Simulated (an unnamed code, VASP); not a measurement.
**Ti2CS2 (Ti2CS2 MXene bilayer, AB): VASP beside the unnamed code**

Aim: how closely do two programs agree when they are given the same cell, functional and k mesh? Of the first pair: The structure shown is the start of the unnamed-code relaxation below; VASP solves that cell, so the two are compared at the walk's first step.

Calculated with the unnamed code; plane waves, with VASP 6.6.1 beside it; PBE with D3(BJ).

### 1. Set-up

The cell holds 10 atoms: 4 S, 4 Ti and 2 C. Its edges and angles: a = 3.100 Å, b = 3.100 Å, c = 60.617 Å, α = 90.0°, β = 90.0°, γ = 120.0°. Vacuum lies along c.

As a file:

```cif
data_structure
_symmetry_space_group_name_H-M 'P 1'
_symmetry_Int_Tables_number 1
_cell_length_a 3.1002
_cell_length_b 3.1002
_cell_length_c 60.6170
_cell_angle_alpha 90.000
_cell_angle_beta 90.000
_cell_angle_gamma 120.000
_cell_volume 504.56
loop_
_atom_site_label
_atom_site_type_symbol
_atom_site_fract_x
_atom_site_fract_y
_atom_site_fract_z
_atom_site_occupancy
S1 S 0.33333 0.66667 0.37778 1
S2 S 0.66667 0.33333 0.47525 1
S3 S 0.66667 0.33333 0.52475 1
S4 S 0.00000 0.00000 0.62222 1
Ti5 Ti 0.66667 0.33333 0.40634 1
Ti6 Ti 0.33333 0.66667 0.44670 1
Ti7 Ti 0.00000 0.00000 0.55330 1
Ti8 Ti 0.66667 0.33333 0.59366 1
C9 C 0.00000 0.00000 0.42652 1
C10 C 0.33333 0.66667 0.57348 1
```

### 2. The unnamed code: relaxation, PBE with D3(BJ)

The unnamed code runs on its PAW soft_1 files.

The two programs are compared at the cell with which this relaxation starts, whose forces are those of its first step.

The input, input.yaml:

```yaml
crystal:
  lattice:
    - [3.10024, 0.0, 0.0]
    - [-1.55012, 2.6848865978, 0.0]
    - [0.0, 0.0, 60.6169840365]
  atoms:
    - { symbol: S, position: [0.3333333333, 0.6666666667, 0.3777819099] }
    - { symbol: Ti, position: [0.6666666667, 0.3333333333, 0.4063378325] }
    - { symbol: C, position: [0.0, 0.0, 0.426518185] }
    - { symbol: Ti, position: [0.3333333333, 0.6666666667, 0.4466985375] }
    - { symbol: S, position: [0.6666666667, 0.3333333333, 0.4752544601] }
    - { symbol: S, position: [0.6666666667, 0.3333333333, 0.5247455399] }
    - { symbol: Ti, position: [0.0, 0.0, 0.5533014625] }
    - { symbol: C, position: [0.3333333333, 0.6666666667, 0.573481815] }
    - { symbol: Ti, position: [0.6666666667, 0.3333333333, 0.5936621675] }
    - { symbol: S, position: [0.0, 0.0, 0.6222180901] }
  periodic: [true, true, false]
kpoints:
  mp_grid: { grid: [12, 12, 1] }
hamiltonian:
  xc: pbe
  dispersion: d3bj
  pseudopotentials: { kind: paw, paw: { folder: soft_1 } }
scf:
  occupations: { method: fermi_dirac, width: 0.05 }
  convergence: { dr2_threshold: 1.0e-09 }
relax:
  f_tol: 0.004
  max_steps: 90
  cell: {}
output:
  write_potential: true
  write_density: true
  volumetric_format: npy
```

The run is started by

```sh
dft run input.yaml --threads 4 --pin off --max-ram 6144MiB --backend cpu --events-out ev --progress --plain --runs-dir out
```

Numbers of over 12 decimals in the logs are rounded to 6 here.

Output:

```text
Warning: relax.cell: scf.convergence.dr2_threshold = 1e-9 eV is looser than the 1.62368581823e-10 eV advised for a relaxation that steers and ends on the stress (1e-10 eV for each atom of the cell: 10, times the square of relax.cell.stress_2d_tol = 0.05 N/m over 24.8 Å (the atoms' height at the walk's start and 5 Å past either face), 2.015e-2 GPa, over a crystal's default 0.05). What an SCF threshold leaves in a stress goes as its square root, and in the free energy as the threshold itself, and one threshold admits the most on a small cell: [figures from the program's tests cut] Set scf.convergence.dr2_threshold to 1.62368581823e-10 eV or tighter. [rest of the remark cut]
Engine: dft, x86_64-unknown-linux-gnu
Pseudopotentials: kind: paw
Pseudopotential: S, paw, valence charge 6, recommended cutoff 420 eV (normal), soft_1/S.paw
Pseudopotential: Ti, paw, valence charge 12, recommended cutoff 420 eV (normal), soft_1/Ti.paw
Pseudopotential: C, paw, valence charge 4, recommended cutoff 420 eV (normal), soft_1/C.paw
Functional definition: PBE
  parameter kappa = 0.804
  parameter beta = 0.066725
  exchange = pbe_x(kappa = kappa, mu = beta*pi^2/3)
  correlation = pbe_c(beta = beta)
Crystal: 10 atoms, lattice volume = 504.563 Å³
Basis set: ecut = 420 eV, 9791 PW (Γ), exchange–correlation on 48×48×864 points (8 copies of the dense FFT grid, shifted against one another)
Bands: 50, of which v1, the nominal top of the filled ones, is band 40 counted from 1 (39 counted from 0)
Symmetry: 12 space group operations
Space group: P-3m1 (ITA 164), of the structure as read, at distance tolerance 8.0e-5 Å
k-points: 19 of 144
Non-local potential: S, projectors of the file, l = 0: 2, l = 1: 2, l = 2: 1
Non-local potential: Ti, projectors of the file, l = 0: 3, l = 1: 2, l = 2: 3, l = 3: 1
Non-local potential: C, projectors of the file, l = 0: 2, l = 1: 2, l = 2: 1
PAW form: soft (Blöchl's): semilocal exchange-correlation on the pseudo side does not see the compensation charge
PAW one-centre angular grid: S, 110 points (default); XC on 64 Gauss nodes
PAW one-centre angular grid: Ti, 590 points (default); XC on 64 Gauss nodes
PAW one-centre angular grid: C, 110 points (default); XC on 64 Gauss nodes
Initial density: superposition of atomic densities (neutral atoms: chi_scale 0, normalization atom)
Initial wavefunctions: pseudopotential atomic-orbital guess
Functional: x = pbe(κ = 0.804, μ = 0.219515), c = pbe(β = 0.066725)
SCF iter   1: F=—  HF=-14130.092122 eV  |F-HF|=—  |Δ(HF+E_count)|=         —  Δρ=5.90e-2  dr2=4.15e1  ethr=3.10e-3  ⟨swp⟩=10.2  Hψ=6023  notcnv=0  defer=5
preconditioner: auto → LDOS  [metal: Δε(μ)=0.080 eV  Ē_g=7.514 eV  σ=0.050 eV  W_gap=0.36  n_scr=38 (ndim 8)  ℏωp=11.5 eV  f_vac=0.693  D(μ)=5.71/eV (n_scr^D=26)  β→1.0]
SCF iter   2: F=—  HF=-14130.837107 eV  |F-HF|=—  |Δ(HF+E_count)|=   7.45e-1  Δρ=7.54e-2  dr2=4.72e1  ethr=3.10e-3  ⟨swp⟩=7.6  Hψ=3551  notcnv=0  defer=46
SCF iter   3: F=—  HF=-14122.453955 eV  |F-HF|=—  |Δ(HF+E_count)|=    8.38e0  Δρ=1.05e-2  dr2=7.62e-1  ethr=3.10e-3  ⟨swp⟩=5.6  Hψ=2907  notcnv=0  defer=40
SCF iter   4: F=—  HF=-14122.360659 eV  |F-HF|=—  |Δ(HF+E_count)|=   9.33e-2  Δρ=2.70e-3  dr2=1.03e-1  ethr=9.52e-4  ⟨swp⟩=3.8  Hψ=2224  notcnv=0  defer=50
SCF iter   5: F=—  HF=-14122.353139 eV  |F-HF|=—  |Δ(HF+E_count)|=   7.52e-3  Δρ=1.15e-3  dr2=1.07e-2  ethr=1.29e-4  ⟨swp⟩=3.9  Hψ=2209  notcnv=0  defer=47
SCF iter   6: F=—  HF=-14122.351375 eV  |F-HF|=—  |Δ(HF+E_count)|=   1.76e-3  Δρ=4.87e-4  dr2=2.06e-3  ethr=1.33e-5  ⟨swp⟩=3.2  Hψ=1991  notcnv=0  defer=46
SCF iter   7: F=—  HF=-14122.351067 eV  |F-HF|=—  |Δ(HF+E_count)|=   3.08e-4  Δρ=5.28e-5  dr2=2.35e-5  ethr=2.58e-6  ⟨swp⟩=3.4  Hψ=2078  notcnv=0  defer=46
SCF iter   8: F=—  HF=-14122.351055 eV  |F-HF|=—  |Δ(HF+E_count)|=   1.13e-5  Δρ=2.89e-5  dr2=7.17e-6  ethr=2.93e-8  ⟨swp⟩=3.9  Hψ=1988  notcnv=0  defer=46
SCF iter   9: F=—  HF=-14122.351294 eV  |F-HF|=—  |Δ(HF+E_count)|=   2.39e-4  Δρ=1.24e-5  dr2=9.40e-7  ethr=8.96e-9  ⟨swp⟩=2.6  Hψ=1361  notcnv=0  defer=46
SCF iter  10: F=—  HF=-14122.351294 eV  |F-HF|=—  |Δ(HF+E_count)|=   2.21e-8  Δρ=2.83e-6  dr2=7.51e-8  ethr=1.18e-9  ⟨swp⟩=3.5  Hψ=1971  notcnv=0  defer=46
SCF iter  11: F=—  HF=-14122.351294 eV  |F-HF|=—  |Δ(HF+E_count)|=   3.19e-9  Δρ=4.49e-7  dr2=1.04e-9  ethr=9.38e-11  ⟨swp⟩=3.0  Hψ=1800  notcnv=0  defer=46
[...]
SCF iter   3: F=—  HF=-14123.030088 eV  |F-HF|=—  |Δ(HF+E_count)|=   4.56e-7  Δρ=2.53e-5  dr2=5.30e-6  ethr=2.22e-9  ⟨swp⟩=2.6  Hψ=1810  notcnv=0
SCF iter   4: F=—  HF=-14123.030087 eV  |F-HF|=—  |Δ(HF+E_count)|=   8.25e-7  Δρ=1.07e-5  dr2=7.76e-7  ethr=2.22e-9  ⟨swp⟩=2.9  Hψ=1681  notcnv=0
SCF iter   5: F=—  HF=-14123.030087 eV  |F-HF|=—  |Δ(HF+E_count)|=   1.46e-7  Δρ=2.36e-6  dr2=3.94e-8  ethr=9.70e-10  ⟨swp⟩=3.3  Hψ=1946  notcnv=0
SCF iter   6: F=-14123.030087 eV  HF=-14123.030087 eV  |F-HF|=2.34e-8  |Δ(HF+E_count)|=   1.33e-8  Δρ=2.98e-7  dr2=7.47e-10  ethr=1.25e-12  ⟨swp⟩=16.4  Hψ=10069  notcnv=0
SCF 6 converged in 6 iterations: F = -14123.030087 eV  dr2 = 7.47e-10
relax step   6: F+E_penalty+E_count = -14123.03008721 eV  Δ(F+E_penalty+E_count) = -3.640e-3 eV  max|allowed force component| = 2.229e-3 eV/Å  Δτ_max = 0.0000 Å  P = +0.031 N/m  Ω = 524.672 Å³  fix = [c, alpha, beta]  reactions: c +0.000 N/m  stress off target by 3.13e-2 N/m on what of the cell is left free  SCF on the basis re-selected at this cell (its energy is not comparable with the rows above)  (6 SCF iters)
basis re-selected at this cell: Δ(F+E_penalty+E_count) = -3.640e-3 eV, ΔP = +0.039 N/m vs the last step (what re-selecting the basis moved, of the pressure what is left beyond the Pulay correction that the steps carried, after the strain that the cell walked since its last selection, with what the two solves' SCF thresholds leave and, on support functions, any second-order correction that the steps lacked; it is no m [...]
WARN: The output density's exchange-correlation potential varies sharply where the density is thin. Do not read a vacuum level from v_tot or v_xc, or from such a field of the output density. On a cell that repeats whose density bears no net charge and no dipole along the vacuum's axis use v_es (v_loc + v_h of the components); under efield.dipole_correction with no amplitude use v_es + v_field, which holds any externa [...]
SCF converged after 6 iterations
Free energy (F): -14123.030087 eV
Harris-Foulkes:  -14123.030087 eV  (|F-HF|=2.34e-8)
Internal energy: -14123.015886 eV  (E = F + TS)
E sigma→0 (E₀):  -14123.022987 eV
Entropy (-TS):   -0.014201 eV (-1.420 meV/atom)
Fermi energy:    -6.118099 eV
--- Per-component energies (eV) ---
  E_band       = -1962.826211
  E_kinetic    = 1717.707153
  E_local      = -654097.253021  (includes V_loc(G=0)·N_el)
  E_nonlocal   = 423.396372
  E_hartree    = 325885.302931
  E_xc         = -919.325428
  E_vxc        = -1035.536291  (∫ρ·V_xc dr)
  E_paw        = -6798.252551  (= ΣΔE_a)
  E_vpaw       = -741.754876  (= ΣTr[D̂ρ^β])
  E_aug_tail   = -0.000263  (compensation charges beyond the density's cutoff)
  E_ewald      = 319669.191711
  E_disp       = -3.782791  (pairwise vdW)
  E_smearing   = -0.014201  (= −TS)
  E_closure    = -0.000000  (closes the sum)
  Σ components = -14123.030087   (vs F -14123.030087, Δ=0.00e0)
--- Forces (eV/Å), atoms counted from 1 ---
  atom   1  S     -0.00000000     0.00000000    -0.00046826
  atom   2  Ti     0.00000000    -0.00000000    -0.00142475
  atom   3  C     -0.00000000     0.00000000     0.00189177
  atom   4  Ti     0.00000000     0.00000000     0.00161803
  atom   5  S      0.00000000    -0.00000000    -0.00222919
  atom   6  S     -0.00000000     0.00000000     0.00222919
  atom   7  Ti    -0.00000000    -0.00000000    -0.00161803
  atom   8  C      0.00000000    -0.00000000    -0.00189177
  atom   9  Ti     0.00000000     0.00000000     0.00142475
  atom  10  S      0.00000000    -0.00000000     0.00046826
  max |Σ_I F_I| component: 7.01e-18 eV/Å
--- 2D stress c σ (N/m, compression-positive) ---
        0.031300      -0.000000      -0.000000
       -0.000000       0.031300      -0.000000
       -0.000000      -0.000000       0.000000
  P = ½ c Tr σ = 0.0313 N/m
--- Band table (eV; the first three rows and the last of 19) ---
  k-point 0: bands = [... 36 lower, -5.2399, -5.2399, -5.2385, -5.2385, -5.1624, -4.9310, -4.9310, -4.8814, ... 6 higher]
  k-point 1: bands = [... 36 lower, -6.0194, -5.9773, -5.7317, -5.7128, -5.2584, -5.1106, -4.5955, -4.5698, ... 6 higher]
  k-point 2: bands = [... 36 lower, -6.8178, -6.3864, -6.2199, -6.1957, -5.5660, -5.4728, -4.4509, -4.4352, ... 6 higher]
  k-point 18: bands = [... 36 lower, -8.3438, -8.2423, -8.2423, -7.8363, -4.1650, -4.1650, -3.9838, -3.9326, ... 6 higher]
  the weakly bound empty levels are not read free of the cell's end (no_gap_told)
--- Relaxed structure (5 steps of the walk, 5 accepted, 1 SCFs on fresh bases) ---
  F+E_penalty+E_count = -14123.03008721 eV   max|allowed force component| = 2.229e-3 eV/Å   (the final SCF, on the basis selected at the relaxed cell)
  cell:  # Å, volume = 524.6716 Å³
    - [3.161413, 0.0, 0]
    - [-1.580707, 2.737864, 0]
    - [0, 0, 60.6169840365]
  atoms:
    - { symbol: S, position: [0.333333, 0.666667, 0.382239] }
    - { symbol: Ti, position: [0.666667, 0.333333, 0.407817] }
    - { symbol: C, position: [7.623182979364163e-18, 1.1102230246493907e-17, 0.427694] }
    - { symbol: Ti, position: [0.333333, 0.666667, 0.447677] }
    - { symbol: S, position: [0.666667, 0.333333, 0.473044] }
    - { symbol: S, position: [0.666667, 0.333333, 0.526956] }
    - { symbol: Ti, position: [4.5054931905917914e-18, 1.1102230246493903e-17, 0.552323] }
    - { symbol: C, position: [0.333333, 0.666667, 0.572306] }
    - { symbol: Ti, position: [0.666667, 0.333333, 0.592183] }
    - { symbol: S, position: [-5.285420216571564e-19, 1.1102230246493899e-17, 0.617761] }
```

The job ended after 60 s (4 threads of Intel Xeon Platinum 8375C at 2.90GHz (Ice Lake), shared host; peak memory 1.4 GiB).

The column dr2 measures how far the density is from self-consistency, as an energy; F and HF (Harris–Foulkes) agree once it is small.

[end of part 1 of 2]

[Lines on the potential files, build, host, timing and source positions are cut from VASP's logs without a mark.]

[Logs are printed without paths, hosts, clocks, repeated set-up lines and the standing remarks that a program may print on its own settings, such as how far it seeks lower states.]

[Hosts, paths, dates, database ids (printed as entryN), source tags and the programs' standing remarks are cut or masked in the printed files.]

[VASP runs that did not converge can be left out without a line of their own.]
